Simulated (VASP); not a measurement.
Data:

```yaml
crystal:
  lattice:
    - [8.48696, 0.00000, 0.00000]
    - [0.00000, 8.48696, 0.00000]
    - [0.00000, 0.00000, 8.48696]
  atoms:
    - { symbol: Mg, position: [0.50008, 0.99986, 0.00040] }
    - { symbol: Mg, position: [0.75042, 0.24959, 0.00053] }
    - { symbol: Mg, position: [0.75038, 0.99990, 0.24994] }
    - { symbol: Mg, position: [0.00002, 0.99998, 0.00025] }
    - { symbol: Mg, position: [0.24965, 0.24952, 0.00048] }
    - { symbol: Mg, position: [0.50005, 0.49976, 0.00075] }
    - { symbol: Mg, position: [0.75041, 0.75023, 0.00048] }
    - { symbol: Mg, position: [0.24950, 0.99981, 0.24991] }
    - { symbol: Mg, position: [0.49987, 0.24885, 0.24988] }
    - { symbol: Mg, position: [0.75074, 0.49979, 0.24989] }
    - { symbol: Mg, position: [0.50006, 0.99976, 0.50033] }
    - { symbol: Mg, position: [0.75086, 0.24904, 0.50060] }
    - { symbol: Mg, position: [0.75060, 0.99988, 0.75071] }
    - { symbol: Mg, position: [0.00002, 0.49995, 0.00044] }
    - { symbol: Mg, position: [0.24964, 0.75020, 0.00040] }
    - { symbol: Mg, position: [0.99993, 0.24960, 0.25009] }
    - { symbol: Mg, position: [0.24911, 0.49975, 0.24981] }
    - { symbol: Mg, position: [0.49997, 0.75062, 0.24965] }
    - { symbol: Mg, position: [0.00006, 0.99990, 0.50024] }
    - { symbol: Mg, position: [0.24941, 0.24897, 0.50051] }
    - { symbol: Mg, position: [0.75079, 0.75062, 0.50044] }
    - { symbol: Mg, position: [0.24975, 0.99985, 0.75072] }
    - { symbol: Mg, position: [0.50017, 0.24893, 0.75134] }
    - { symbol: Mg, position: [0.75079, 0.50004, 0.75129] }
    - { symbol: Mg, position: [0.99996, 0.75019, 0.25002] }
    - { symbol: Mg, position: [0.00019, 0.49993, 0.50058] }
    - { symbol: Mg, position: [0.24931, 0.75072, 0.50040] }
    - { symbol: Mg, position: [0.00017, 0.24968, 0.75076] }
    - { symbol: Mg, position: [0.24951, 0.49984, 0.75141] }
    - { symbol: Mg, position: [0.50021, 0.75058, 0.75134] }
    - { symbol: Mg, position: [0.00021, 0.75031, 0.75070] }
    - { symbol: O, position: [0.74954, 0.25033, 0.25097] }
    - { symbol: O, position: [0.99999, 0.49990, 0.25281] }
    - { symbol: O, position: [0.00003, 0.25225, 0.50044] }
    - { symbol: O, position: [0.25036, 0.25020, 0.25092] }
    - { symbol: O, position: [0.49994, 0.49971, 0.26550] }
    - { symbol: O, position: [0.74952, 0.74942, 0.25088] }
    - { symbol: O, position: [0.99996, 0.99991, 0.25090] }
    - { symbol: O, position: [0.49996, 0.26438, 0.50052] }
    - { symbol: O, position: [0.73490, 0.49993, 0.50066] }
    - { symbol: O, position: [0.00010, 0.74760, 0.50033] }
    - { symbol: O, position: [0.74971, 0.25033, 0.75001] }
    - { symbol: O, position: [0.00015, 0.49999, 0.74819] }
    - { symbol: O, position: [0.00005, 0.25067, 0.00043] }
    - { symbol: O, position: [0.25040, 0.74936, 0.25079] }
    - { symbol: O, position: [0.49994, 0.99979, 0.25258] }
    - { symbol: O, position: [0.26509, 0.49975, 0.50060] }
    - { symbol: O, position: [0.50008, 0.73520, 0.50046] }
    - { symbol: O, position: [0.74786, 0.99991, 0.50033] }
    - { symbol: O, position: [0.25057, 0.25027, 0.75004] }
    - { symbol: O, position: [0.50015, 0.49988, 0.73572] }
    - { symbol: O, position: [0.74971, 0.74946, 0.75000] }
    - { symbol: O, position: [0.00016, 0.99996, 0.74963] }
    - { symbol: O, position: [0.50004, 0.25207, 0.00049] }
    - { symbol: O, position: [0.74776, 0.49991, 0.00059] }
    - { symbol: O, position: [0.00001, 0.74926, 0.00040] }
    - { symbol: O, position: [0.25230, 0.99981, 0.50028] }
    - { symbol: O, position: [0.25062, 0.74949, 0.75001] }
    - { symbol: O, position: [0.50019, 0.99987, 0.74817] }
    - { symbol: O, position: [0.25234, 0.49984, 0.00055] }
    - { symbol: O, position: [0.50006, 0.74754, 0.00049] }
    - { symbol: O, position: [0.74948, 0.99989, 0.00037] }
    - { symbol: O, position: [0.25063, 0.99986, 0.00038] }
    - { symbol: Al, position: [0.50008, 0.49977, 0.50066] }
```
Cell charge -1.

Method: HSE06 screened hybrid, VASP's PBE PAW potentials (set 64) (plane waves; VASP). Numerical set-up: PREC = Normal, LREAL = Auto, ISYM = 0, NELECT = 258.0, EDIFF = 1E-5, 400 eV cut-off, 1×1×1 Γ-centred mesh, Gaussian smearing of 0.050 eV, potentials Mg O Al.

The cell is charged, with a uniform compensating background. The supercell is sampled at Γ alone, which is coarse: total energies, pressure and levels can be off, energies of defects by several tenths of an eV.

Question: Predict the energy per atom (σ→0), largest force.

Answer: 
energy per atom (σ→0): -7.013 eV/atom
largest force: 0.108 eV/Å

The cell is a supercell with a defect, built from MgO (rock salt): Al_Mg, charge -1. The cell's shape comes from a PBE relaxation. The run is not spin-polarised, so no state with unpaired spins was tried.
